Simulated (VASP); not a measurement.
Input for VASP

INCAR:
```
SYSTEM = ZrSe2
PREC = Accurate
ENCUT = 400
EDIFF = 1E-6
NELM = 60
ALGO = VeryFast
LREAL = .FALSE.
LASPH = .TRUE.
ISMEAR = 0
SIGMA = 0.05
GGA = PE
LMAXMIX = 4
LWAVE = .FALSE.
LCHARG = .FALSE.
ISIF = 2
NELMDL = -1
```

POSCAR:
```
ZrSe2
1
    1.8850000000    -3.2649160000     0.0000000000
    1.8850000000     3.2649160000     0.0000000000
    0.0000000000     0.0000000000     6.1400000000
Zr Se
1 2
Direct
  0.0000000000   0.0000000000   0.0000000000
  0.3333330000   0.6666670000   0.2550000000
  0.6666670000   0.3333330000   0.7450000000
```

File KPOINTS:
```
Automatic mesh
0
Gamma
6 6 4
0 0 0
```

POTCAR, in this order: Zr_sv Se (PBE.64 set). Program: vasp_std.

**Question.** What happens when VASP runs on this input?

**Answer.** There is a fault: ALGO = VeryFast starts from random orbitals with almost no delay (NELMDL = -1). The run did not converge; its last values are not results. Against the sound run, the energy per atom (σ→0) rises by 342.203 eV/atom; the pressure goes up by 546.36 GPa; the band gap falls by 0.24 eV.

File standard output:
```
...
RMM:  21     0.100172907457E+04   -0.26184E+01   -0.23948E+01  1526   0.106E+02    0.267E+02
RMM:  22     0.999127457604E+03   -0.26016E+01   -0.22104E+01  1526   0.103E+02    0.273E+02
RMM:  23     0.998290882150E+03   -0.83658E+00   -0.16518E+01  1526   0.100E+02    0.272E+02
RMM:  24     0.998275470191E+03   -0.15412E-01   -0.12808E+01  1526   0.967E+01    0.270E+02
RMM:  25     0.999466018570E+03    0.11905E+01   -0.92941E+00  1526   0.937E+01    0.259E+02
RMM:  26     0.999929944305E+03    0.46393E+00   -0.88798E+00  1526   0.909E+01    0.252E+02
RMM:  27     0.100203391339E+04    0.21040E+01   -0.80939E+00  1526   0.883E+01    0.231E+02
RMM:  28     0.100149864030E+04   -0.53527E+00   -0.87301E+00  1526   0.860E+01    0.232E+02
RMM:  29     0.100046655241E+04   -0.10321E+01   -0.87351E+00  1526   0.841E+01    0.232E+02
RMM:  30     0.998609276302E+03   -0.18573E+01   -0.10016E+01  1526   0.824E+01    0.237E+02
RMM:  31     0.996927767545E+03   -0.16815E+01   -0.99616E+00  1526   0.808E+01    0.240E+02
RMM:  32     0.998047991379E+03    0.11202E+01   -0.83241E+00  1526   0.789E+01    0.239E+02
RMM:  33     0.998413695091E+03    0.36570E+00   -0.75758E+00  1526   0.773E+01    0.242E+02
RMM:  34     0.998810473457E+03    0.39678E+00   -0.74376E+00  1526   0.756E+01    0.247E+02
RMM:  35     0.998995408717E+03    0.18494E+00   -0.65664E+00  1526   0.742E+01    0.249E+02
RMM:  36     0.999989399170E+03    0.99399E+00   -0.72224E+00  1526   0.727E+01    0.249E+02
RMM:  37     0.999539398447E+03   -0.45000E+00   -0.57300E+00  1526   0.714E+01    0.250E+02
RMM:  38     0.999189602533E+03   -0.34980E+00   -0.69485E+00  1526   0.702E+01    0.254E+02
RMM:  39     0.999425386658E+03    0.23578E+00   -0.57547E+00  1526   0.689E+01    0.253E+02
RMM:  40     0.998564819152E+03   -0.86057E+00   -0.63293E+00  1527   0.678E+01    0.256E+02
RMM:  41     0.997678843274E+03   -0.88598E+00   -0.60826E+00  1526   0.667E+01    0.258E+02
RMM:  42     0.997085174288E+03   -0.59367E+00   -0.57964E+00  1528   0.657E+01    0.260E+02
RMM:  43     0.997703351524E+03    0.61818E+00   -0.48309E+00  1526   0.646E+01    0.260E+02
RMM:  44     0.999405924288E+03    0.17026E+01   -0.60685E+00  1526   0.637E+01    0.256E+02
RMM:  45     0.100022277628E+04    0.81685E+00   -0.57244E+00  1526   0.627E+01    0.255E+02
RMM:  46     0.100336954677E+04    0.31468E+01   -0.14454E+01  1526   0.624E+01    0.243E+02
RMM:  47     0.100643379170E+04    0.30642E+01   -0.21596E+01  1526   0.630E+01    0.223E+02
RMM:  48     0.100933128875E+04    0.28975E+01   -0.26552E+01  1526   0.645E+01    0.198E+02
RMM:  49     0.101145797514E+04    0.21267E+01   -0.22860E+01  1526   0.660E+01    0.175E+02
RMM:  50     0.101275740670E+04    0.12994E+01   -0.20234E+01  1526   0.675E+01    0.155E+02
RMM:  51     0.101344905699E+04    0.69165E+00   -0.15886E+01  1526   0.683E+01    0.139E+02
RMM:  52     0.101259007194E+04   -0.85899E+00   -0.74547E+01  1524   0.819E+01    0.788E+01
RMM:  53     0.101225542568E+04   -0.33465E+00   -0.64452E+00  1526   0.785E+01    0.606E+01
RMM:  54     0.100895863643E+04   -0.32968E+01   -0.36563E+01  1524   0.808E+01    0.376E+01
RMM:  55     0.100882578456E+04   -0.13285E+00   -0.80656E-01  1526   0.773E+01    0.251E+01
RMM:  56     0.100725780342E+04   -0.15680E+01   -0.14231E+01  1526   0.753E+01    0.205E+01
RMM:  57     0.100389398208E+04   -0.33638E+01   -0.26804E+01  1524   0.765E+01    0.502E+01
RMM:  58     0.100663840427E+04    0.27444E+01    0.19997E+01  1526   0.699E+01    0.357E+01
RMM:  59     0.100777441918E+04    0.11360E+01    0.73482E+00  1526   0.660E+01    0.311E+01
RMM:  60     0.100706940029E+04   -0.70502E+00   -0.51462E+00  1526   0.653E+01

 -----------------------------------------------------------------------------
|                                                                             |
|           W    W    AA    RRRRR   N    N  II  N    N   GGGG   !!!           |
|           W    W   A  A   R    R  NN   N  II  NN   N  G    G  !!!           |
|           W    W  A    A  R    R  N N  N  II  N N  N  G       !!!           |
|           W WW W  AAAAAA  RRRRR   N  N N  II  N  N N  G  GGG   !            |
|           WW  WW  A    A  R   R   N   NN  II  N   NN  G    G                |
|           W    W  A    A  R    R  N    N  II  N    N   GGGG   !!!           |
|                                                                             |
|     The electronic self-consistency was not achieved in the given           |
|     number of steps (NELM). The forces and other quantities evaluated       |
|     might not be reliable so examine the results carefully. If you find     |
|     spurious results, we suggest increasing NELM, if you were close to      |
|     convergence or switching to a different ALGO or adjusting the           |
|     density mixing parameters otherwise.                                    |
|                                                                             |
 -----------------------------------------------------------------------------

   1 F= 0.10070694E+04 E0= 0.10070698E+04  d E =-.783597E-03
```

### OUTCAR
```
------------------------ aborting loop EDIFF was not reached (unconverged)  ----------------------------
  FORCE on cell =-STRESS in cart. coord.  units (eV):
  Direction    XX          YY          ZZ          XY          YZ          ZX
  --------------------------------------------------------------------------------------
  Total      272.4518397    272.4518777    231.9765826      0.0000000     -0.0000000      0.0000000
  in kB     5775.8857439   5775.8865496   4917.8241474      0.0000000     -0.0000000      0.0000000
  external PRESSURE =    5489.8654803 kB  Pullay stress =       0.0000000 kB
  volume of cell :       75.58
      direct lattice vectors                 reciprocal lattice vectors
     1.885000000 -3.264916000  0.000000000     0.265251989 -0.153143297  0.000000000
     1.885000000  3.264916000  0.000000000     0.265251989  0.153143297  0.000000000
     0.000000000  0.000000000  6.140000000     0.000000000  0.000000000  0.162866450
  FREE ENERGIE OF THE ION-ELECTRON SYSTEM (eV)
  ---------------------------------------------------
  free  energy   TOTEN  =      1007.0694002881 eV

  energy  without entropy=     1007.0701838848  energy(sigma->0) =     1007.06979209
```
(Selected blocks of OUTCAR.)

To mend it, set ALGO = Normal, remove NELMDL.

The mended run (PBE GGA, plane waves, VASP's PBE PAW potentials (set 64)) converges, and its OSZICAR ends with
```
   1 F= -.19538832E+02 E0= -.19538831E+02  d E =-.169023E-05
```

The compound is ZrSe2 in the 1T layered structure. The cell was not relaxed at this level.
